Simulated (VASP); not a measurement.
These are MS2 meta-GGA, VASP's PBE PAW potentials (set 64) (plane waves; VASP 6.6.1) values and carry that method's errors.

Input for VASP

**KPOINTS**
```
Automatic mesh
0
Gamma
16 16 16
0 0 0
```

**POSCAR**
```
Ni
1
   -0.0000000000     1.7322644363     1.7322644363
    1.7322644363    -0.0000000000     1.7322644363
    1.7322644363     1.7322644363    -0.0000000000
Ni
1
Direct
  0.0000000000   0.0000000000   0.0000000000
```

### INCAR
```
ISIF = 3   ! ions, shape and volume
LORBIT = 10
NELM = 100
MAGMOM = 0.8
LWAVE = .FALSE.
METAGGA = MS2
LMAXMIX = 4
ISPIN = 2
EDIFFG = -0.01
ISMEAR = 1
SYSTEM = Ni
LCHARG = .FALSE.
LASPH = .TRUE.   ! aspherical one-centre terms
LMIXTAU = .TRUE.
SIGMA = 0.1
ALGO = Normal   ! blocked Davidson
ENCUT = 520   ! plane-wave cut-off (eV)
NSW = 60
IBRION = 2
LREAL = .FALSE.   ! projection in real space or not
PREC = Accurate
EDIFF = 1E-6   ! SCF stop (eV)
```

POTCAR, in this order: Ni (PBE.64 set). Program: vasp_std.

**Question.** Estimate the energy per atom (σ→0), cell moment, volume per atom, band gap (on the k-mesh).

**Answer.** 
```yaml
energy per atom (σ→0): -751.4 kJ/mol-atom
cell_moment: 0.78 μB
band gap (on the k-mesh): none (metal, semimetal or under 0.01 eV)
volume_per_atom: 10.37 Å^3/atom
```

OSZICAR:
```
...
DAV:   2    -0.778771093443E+01    0.18904E-03   -0.39690E-03  5505   0.103E+00    0.829E-02
DAV:   3    -0.778762947386E+01    0.81461E-04   -0.67885E-04  5527   0.450E-01    0.244E-02
DAV:   4    -0.778762265255E+01    0.68213E-05   -0.69287E-06  5442   0.312E-02    0.116E-02
DAV:   5    -0.778761850261E+01    0.41499E-05   -0.24386E-06  5206   0.199E-02    0.283E-03
DAV:   6    -0.778762050620E+01   -0.20036E-05   -0.64113E-08  2621   0.440E-03    0.162E-03
DAV:   7    -0.778761863048E+01    0.18757E-05   -0.34117E-08  2613   0.272E-03    0.592E-04
DAV:   8    -0.778761945343E+01   -0.82296E-06   -0.12041E-08  2613   0.177E-03
   4 F= -.77876195E+01 E0= -.77878657E+01  d E =-.715479E-04  mag=     0.7826
```

The compound is Ni in the fcc structure. This run relaxes it. Symmetry was kept, so distortions that lower it aren't found. The start is the result of an earlier pass.
